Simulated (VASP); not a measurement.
# Ga2SeS (Pm) in VASP: single point with PBE+D3(BJ)

Aim: the single point of Ga2SeS with PBE+D3(BJ).

Everything below comes from runs of VASP 6.6.1. Logs are shortened: lines on timing, memory, paths and dates and some standing lists are left out, and cuts for length are marked.

### 1 The cell of the first run

It takes space group Pm (No. 6, monoclinic). The conventional cell has a = 6.372 Å, b = 3.681 Å, c = 15.735 Å, α = 90.00°, β = 90.00°, γ = 90.00°. Within 3.2 Å of Ga (site symmetry m) lie 1 Ga at 2.44 Å and 3 Se at 2.45 Å. Ga (site symmetry m) has 1 Ga at 2.44 Å and 3 Se at 2.45 Å within 3.2 Å. Within 3.1 Å of Ga (site symmetry m) lie 3 S at 2.37 Å and 1 Ga at 2.45 Å. Within 3.1 Å of Ga (site symmetry m) lie 3 S at 2.37 Å and 1 Ga at 2.45 Å. Within 3.1 Å of Ga (site symmetry m) lie 2 S at 2.36 Å and 1 Ga at 2.44 Å and 1 Se at 2.47 Å. Ga (site symmetry m) has 1 S at 2.35 Å and 1 Ga at 2.44 Å and 2 Se at 2.46 Å within 3.1 Å. Within 3.1 Å of Ga (site symmetry m) lie 2 S at 2.36 Å and 1 Ga at 2.45 Å and 1 Se at 2.47 Å. Within 3.1 Å of Ga (site symmetry m) lie 1 S at 2.35 Å and 1 Ga at 2.45 Å and 2 Se at 2.46 Å.

### 2 Single point, PBE+D3(BJ)

The input, INCAR:

```
SYSTEM = Ga2SeS
PREC = Accurate
ENCUT = 500
EDIFF = 1E-6
ISMEAR = 0
SIGMA = 0.02
LREAL = .FALSE.
LASPH = .TRUE.
NELM = 120
ALGO = Normal
ISIF = 2
LWAVE = .FALSE.
LCHARG = .TRUE.
GGA = PE
IVDW = 12
LELF = .TRUE.
LVHAR = .TRUE.
NBANDS = 90
GGA_COMPAT = .FALSE.
```

The input, KPOINTS:

```
regular mesh
0
G
  4 4 1
  0 0 0
```

The input, POSCAR:

```
Ga2SeS
1.0
    7.3591378603     -0.0016832184      0.0000893283
   -1.8405133200      3.1878625823      0.0000000000
    0.0001876149      0.0001083195     15.7348223096
Ga S Se
8 4 4
Direct
    0.1679962013      0.6679962013      0.1762815338
    0.6646940898      0.6646940898      0.1758767483
    0.3324200544      0.3324200544      0.6685399194
    0.8349497216      0.3349497216      0.6684942501
    0.1707592189      0.6707592189      0.3316343028
    0.6611714127      0.6611714127      0.3309472100
    0.3293953486      0.3293953486      0.8243153052
    0.8386511366      0.3386511366      0.8239406547
    0.1676827048      0.6676827048      0.6013425152
    0.6664524807      0.6664524807      0.6027951655
    0.1671045052      0.6671045052      0.8914052681
    0.3330095497      0.3330095497      0.3986642714
    0.3319779212      0.3319779212      0.0978196566
    0.8338982817      0.3338982817      0.0993872193
    0.6674564367      0.6674564367      0.9008001058
    0.8323809364      0.3323809364      0.4077558740
```

Potentials or basis: VASP PAW PBE potentials, release 64 (Ga_d, S, Se).

The run is started by

```console
$ cat potpaw_PBE.64/Ga_d/POTCAR potpaw_PBE.64/S/POTCAR potpaw_PBE.64/Se/POTCAR > POTCAR
$ mpirun -np 1 vasp_std > vasp.out
```

OUTCAR:

```text
SYSTEM = Ga2SeS
   PREC = Accurate
   ENCUT = 500
   EDIFF = 1E-6
   ISMEAR = 0
   LREAL = .FALSE.
   LASPH = .TRUE.
   NELM = 120
   ISIF = 2
   GGA = PE
   IVDW = 12
 IVDW          = 12

 ion  position               nearest neighbor table
   1  0.168  0.668  0.176-   5 2.44  14 2.45  13 2.45  13 2.45
   2  0.665  0.665  0.176-   6 2.44  14 2.45  14 2.45  13 2.45
   3  0.332  0.332  0.669-  10 2.37   9 2.37   9 2.37   7 2.45
   4  0.835  0.335  0.668-  10 2.37  10 2.37   9 2.37   8 2.45
   5  0.171  0.671  0.332-  12 2.36  12 2.36   1 2.44  16 2.47
   6  0.661  0.661  0.331-  12 2.35   2 2.44  16 2.46  16 2.46
   7  0.329  0.329  0.824-  11 2.36  11 2.36   3 2.45  15 2.47
   8  0.839  0.339  0.824-  11 2.35   4 2.45  15 2.46  15 2.46
   9  0.168  0.668  0.601-   3 2.37   3 2.37   4 2.37
  10  0.666  0.666  0.603-   3 2.37   4 2.37   4 2.37
  11  0.167  0.667  0.891-   8 2.35   7 2.36   7 2.36
  12  0.333  0.333  0.399-   6 2.35   5 2.36   5 2.36
  13  0.332  0.332  0.098-   1 2.45   1 2.45   2 2.45
  14  0.834  0.334  0.099-   1 2.45   2 2.45   2 2.45
  15  0.667  0.667  0.901-   8 2.46   8 2.46   7 2.47
  16  0.832  0.332  0.408-   6 2.46   6 2.46   5 2.47

  LATTYP: Found a simple monoclinic cell.
 ALAT       =     6.3723587284
 B/A-ratio  =     0.5776552760
 C/A-ratio  =     2.4692304658
 COS(beta)  =    -0.0000277862

  Lattice vectors:

 A1 = (   5.5186245403,   3.1861793639,   0.0000893283)
 A2 = (   1.8405133200,  -3.1878625823,   0.0000000000)
 A3 = (  -0.0001876149,  -0.0001083195, -15.7348223096)

Analysis of symmetry for initial positions (statically):
=====================================================================
 Subroutine PRICEL returns:
 Original cell was already a primitive cell.

 Routine SETGRP: Setting up the symmetry group for a
 simple monoclinic supercell.

 Subroutine GETGRP returns: Found  2 space group operations
 (whereof  2 operations were pure point group operations)
 out of a pool of  4 trial point group operations.

The static configuration has the point symmetry C_1h.

Analysis of symmetry for dynamics (positions and initial velocities):
=====================================================================
 Subroutine PRICEL returns:
 Original cell was already a primitive cell.

 Routine SETGRP: Setting up the symmetry group for a
 simple monoclinic supercell.

 Subroutine GETGRP returns: Found  2 space group operations
 (whereof  2 operations were pure point group operations)
 out of a pool of  4 trial point group operations.

The dynamic configuration has the point symmetry C_1h.

 Subroutine INISYM returns: Found  2 space group operations
 (whereof  2 operations are pure point group operations),
 and found     1 'primitive' translations

----------------------------------------------------------------------------------------

                                     Primitive cell

  volume of cell :     369.0889

  direct lattice vectors                    reciprocal lattice vectors
     7.359137860 -0.001683218  0.000089328     0.135903429  0.078463881 -0.000002161
    -1.840513320  3.187862582  0.000000000     0.000071758  0.313731237 -0.000002161
     0.000187615  0.000108319 15.734822310    -0.000000772 -0.000000445  0.063553307

  length of vectors
     7.359138053  3.681026640 15.734822311     0.156927763  0.313731245  0.063553307

  position of ions in fractional coordinates (direct lattice)
     0.167996201  0.667996201  0.176281534
     0.664694090  0.664694090  0.175876748
     0.332420054  0.332420054  0.668539919
     0.834949722  0.334949722  0.668494250
     0.170759219  0.670759219  0.331634303
     0.661171413  0.661171413  0.330947210
[... 8 lines left out ...]
     0.667456437  0.667456437  0.900800106
     0.832380936  0.332380936  0.407755874

  ion indices of the primitive-cell ions
   primitive index   ion index
                 1           1
                 2           2
                 3           3
                 4           4
                 5           5
                 6           6
[... 8 lines left out ...]
                15          15
                16          16

----------------------------------------------------------------------------------------

 KPOINTS: regular mesh

Automatic generation of k-mesh.
 Grid dimensions read from file:
 generate k-points for:    4    4    1

 Generating k-lattice:

  Cartesian coordinates                     Fractional coordinates (reciprocal lattice)
     0.033975857  0.019615970 -0.000000540     0.250000000 -0.000000000  0.000000000
     0.000017940  0.078432809 -0.000000540    -0.000000000  0.250000000 -0.000000000
    -0.000000772 -0.000000445  0.063553307     0.000000000  0.000000000  1.000000000

  Length of vectors
     0.039231941  0.078432811  0.063553307

  Shift w.r.t. Gamma in fractional coordinates (k-lattice)
     0.000000000  0.000000000  0.000000000

 Subroutine IBZKPT returns following result:
 ===========================================

 Found      9 irreducible k-points:

 Following reciprocal coordinates:
            Coordinates               Weight
  0.000000  0.000000  0.000000      1.000000
  0.250000  0.000000  0.000000      2.000000
  0.500000  0.000000  0.000000      1.000000
 -0.000000  0.250000  0.000000      4.000000
  0.250000  0.250000  0.000000      2.000000
 -0.250000  0.250000  0.000000      2.000000
 -0.000000  0.500000  0.000000      1.000000
  0.250000  0.500000  0.000000      2.000000
  0.500000  0.500000  0.000000      1.000000
   k-points           NKPTS =      9   k-points in BZ     NKDIM =      9   number of bands    NBANDS=     90
   number of dos      NEDOS =    301   number of ions     NIONS =     16
   total plane-waves  NPLWV = 181440
   dimension x,y,z NGX =    54 NGY =   28 NGZ =  120
   dimension x,y,z NGXF=   108 NGYF=   56 NGZF=  240
   ions per type =               8   4   4
   NGX,Y,Z   is equivalent  to a cutoff of  12.20, 12.65, 12.68 a.u.
   NGXF,Y,Z  is equivalent  to a cutoff of  24.40, 25.29, 25.36 a.u.
 SYSTEM =  Ga2SeS
   PREC   = accura    normal or accurate (medium, high low for compatibility)
   ISTART =      0    job   : 0-new  1-cont  2-samecut
   ICHARG =      2    charge: 1-file 2-atom 10-const
   ISPIN  =      1    spin polarized calculation?
   LNONCOLLINEAR =      F non collinear calculations
   LSORBIT =      F    spin-orbit coupling
   LASPH  =      T    aspherical Exc in radial PAW
   ENCUT  =  500.0 eV  36.75 Ry    6.06 a.u.  13.42  6.71 28.69*2*pi/ulx,y,z
   NELM   =    120;   NELMIN=  2; NELMDL= -5     # of ELM steps
   EDIFF  = 0.1E-05   stopping-criterion for ELM
   LREAL  =      F    real-space projection
[... 7 lines left out ...]
   TEBEG  =    0.0;   TEEND  =   0.0 temperature during run
   PSTRESS=    0.0 pullay stress
   NELECT =     152.0000    total number of electrons
   NUPDOWN=      -1.0000    fix difference up-down
   EMIN   =  10.00;   EMAX   =-10.00  energy-range for DOS
   EFERMI =   0.00;   METHOD = LEGACY
   ISMEAR =     0;   SIGMA  =   0.02  broadening in eV -4-tet -1-fermi 0-gaus
   EFERMI_NEDOS =   21; number of points for ismear=-14 and -15
   IALGO  =     38    algorithm
   IMIX   =      4    mixing-type and parameters
     AMIX     =   0.40;   BMIX     =  1.00
     AMIX_MAG =   1.60;   BMIX_MAG =  1.00
  volume/ion in A,a.u.               =      23.07       155.67
  Fermi-wavevector in a.u.,A,eV,Ry     =   1.217996  2.301678 20.184421  1.483513
  Thomas-Fermi vector in A             =   2.353297
   LORBIT       =      0    0 simple, 1 ext, 2 COOP (PROOUT), +10 PAW based schemes
   GGA     = PE    functional components
   LHFCALC =     F    Hartree Fock is set to
   AEXX    =    0.0000 exact exchange contribution
   IVDW    =    12    specifies the selected vdW correction
   LEPSILON=     F    determine dielectric tensor
   LRPA    =     F    only Hartree local field effects (RPA)
 non-spin polarized calculation
 Gauss-broadening in eV      SIGMA  =   0.02
  energy-cutoff  :      500.00
  volume of cell :      369.09
 maximum number of plane-waves:      9404
 NGX is ok and might be reduce to    54
   NGX = 27   NGY = 13   NGZ = 57

 number of electron     152.0000023 magnetization

 Free energy of the ion-electron system (eV)
  ---------------------------------------------------
  ext. energy  EPLUGINS =         0.00000000
  ---------------------------------------------------
  free energy    TOTEN  =       -63.13428939 eV

  energy without entropy =      -63.13428939  energy(sigma->0) =      -63.13428939

 E-fermi :   3.7564     XC(G=0):  -9.3541

 val. band max:        3.6476714816   @ k =   0.0000   0.0000   0.0000
 cond. band min:       4.8313189267   @ k =   0.0000   0.0000   0.0000
 fundamental gap:      1.1836474451
 Fermi energy:         3.7563765119

 k-point     1 :       0.0000    0.0000    0.0000
  band No.  band energies     occupation
      1     -11.6549      2.00000
      2     -11.5513      2.00000
      3     -11.5276      2.00000
      4     -11.4728      2.00000
      5     -11.4692      2.00000
      6     -11.4211      2.00000
[... 80 lines left out ...]
     87       7.6213      0.00000
     88       7.7209      0.00000

 k-point     2 :       0.2500    0.0000    0.0000
  band No.  band energies     occupation
      1     -11.6366      2.00000
      2     -11.5486      2.00000
      3     -11.5222      2.00000
      4     -11.4729      2.00000
      5     -11.4544      2.00000
      6     -11.4500      2.00000
[... 626 lines left out ...]
     87       7.8467      0.00000
     88       7.8743      0.00000

 k-point     9 :       0.5000    0.5000    0.0000
  band No.  band energies     occupation
      1     -11.6481      2.00000
      2     -11.6412      2.00000
      3     -11.5643      2.00000
      4     -11.5014      2.00000
      5     -11.4895      2.00000
      6     -11.4777      2.00000
[... 80 lines left out ...]
     87       8.0812      0.00000
     88       8.0850      0.00000
 [bands above 88 left out]

------------------------ aborting loop because EDIFF is reached ----------------------------------------

 Edisp (eV)   -4.50197

 E8    (eV) :    -1.9274

  FORCE on cell =-STRESS in cart. coord.  units (eV):
  Direction    XX          YY          ZZ          XY          YZ          ZX
  --------------------------------------------------------------------------------------
  -------------------------------------------------------------------------------------
  Total       0.21247     0.94529     0.28874    -0.63464    -0.00530    -0.00917
  in kB       0.92231     4.10342     1.25339    -2.75493    -0.02299    -0.03982
  external pressure =        2.09 kB  Pullay stress =        0.00 kB

 VOLUME and BASIS-vectors are now :
 -----------------------------------------------------------------------------
  energy-cutoff  :      500.00
  volume of cell :      369.09
      direct lattice vectors                 reciprocal lattice vectors
     7.359137860 -0.001683218  0.000089328     0.135903429  0.078463881 -0.000002161
    -1.840513320  3.187862582  0.000000000     0.000071758  0.313731237 -0.000002161
     0.000187615  0.000108319 15.734822310    -0.000000772 -0.000000445  0.063553307

 POSITION                                       TOTAL-FORCE (eV/Angst)
 -----------------------------------------------------------------------------------
      0.00688      2.12922      2.77377        -0.006898     -0.003982      0.027984
      3.66823      2.11785      2.76745        -0.008107     -0.004681      0.025674
      1.83463      1.05922     10.51939         0.003988      0.002302      0.011866
      5.52816      1.06644     10.51871         0.005679      0.003279      0.011982
      0.02216      2.13804      5.21822         0.006973      0.004026     -0.015732
      3.64882      2.10665      5.20745        -0.020781     -0.011998     -0.021368
[... 8 lines left out ...]
      3.68361      2.12673     14.17399        -0.004265     -0.002463      0.017827
      5.51393      1.05823      6.41604         0.004081      0.002356      0.014722
 -----------------------------------------------------------------------------------
    total drift:                                0.000050      0.000052      0.000078

  FREE ENERGIE OF THE ION-ELECTRON SYSTEM (eV)
  ---------------------------------------------------
  free  energy   TOTEN  =       -67.6362628570 eV

  energy  without entropy=      -67.6362628570  energy(sigma->0) =      -67.63626286
```

Wall time 8.8 min (1 thread of Oxide Virtual Turin-like, shared host); peak memory 0.54 GiB.

Results:

```
Free energy                : -67.6363 eV
Pressure                   : 0.2 GPa
Largest force              : 0.033 eV/Å
Band gap on the k mesh     : 1.18 eV
Dispersion energy per atom : -0.281 eV
```

Forces in eV/Å, atoms in the order of the input:
```
Ga  -0.007 -0.004  0.028
Ga  -0.008 -0.005  0.026
Ga   0.004  0.002  0.012
Ga   0.006  0.003  0.012
Ga   0.007  0.004 -0.016
Ga  -0.021 -0.012 -0.021
Ga  -0.006 -0.003 -0.018
Ga   0.019  0.011 -0.024
S   -0.003 -0.002  0.006
S   -0.003 -0.002  0.007
S   -0.007 -0.004 -0.008
S    0.007  0.004 -0.006
Se   0.007  0.004 -0.016
Se   0.005  0.003 -0.015
Se  -0.004 -0.002  0.018
Se   0.004  0.002  0.015
```

Stress tensor (GPa, compression positive):
```
 0.09 -0.28  0.00
-0.28  0.41  0.00
 0.00  0.00  0.13
```

Caveat: the k points lie up to 0.43 Å⁻¹ apart.
